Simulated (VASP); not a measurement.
Level of theory: r2SCAN meta-GGA, VASP's PBE PAW potentials (set 64) (plane waves; VASP).

VASP input:

### KPOINTS
```
K-points
0
Gamma
 6 6 6
```

File POSCAR:
```
CsI
1
    4.6590370018     0.0000000000     0.0000000000
    0.0000000000     4.6590370018     0.0000000000
    0.0000000000     0.0000000000     4.6590370018
Cs I
1 1
Direct
  0.0000000000   0.0000000000   0.0000000000
  0.5000000000   0.5000000000   0.5000000000
```

INCAR:
```
ALGO = Normal
EDIFF = 1E-7
ENCUT = 520
ISIF = 2
ISMEAR = 0
LASPH = .TRUE.
LCHARG = .FALSE.
LMAXMIX = 4
LMIXTAU = .TRUE.
LREAL = .FALSE.
LWAVE = .FALSE.
METAGGA = R2SCAN
NELM = 100
PREC = Accurate
SIGMA = 0.05
SYSTEM = CsI
```

POTCAR, in this order: Cs_sv I (PBE.64 set). Program: vasp_std.

Q: What will the output report for the number of irreducible k-points (NKPTS), largest plane-wave count, number of space-group operations, FFT grid (NGX, NGY, NGZ)?

A: 
| Property | Result |
|---|---|
| number of irreducible k-points (NKPTS) | 20 |
| largest plane-wave count | 2800 |
| number of space-group operations | 48 |
| FFT grid (NGX, NGY, NGZ) | 36 × 36 × 36 |

The compound is CsI in the CsCl type structure. This cell is one point of a volume scan, at 1.03 of the reference volume.
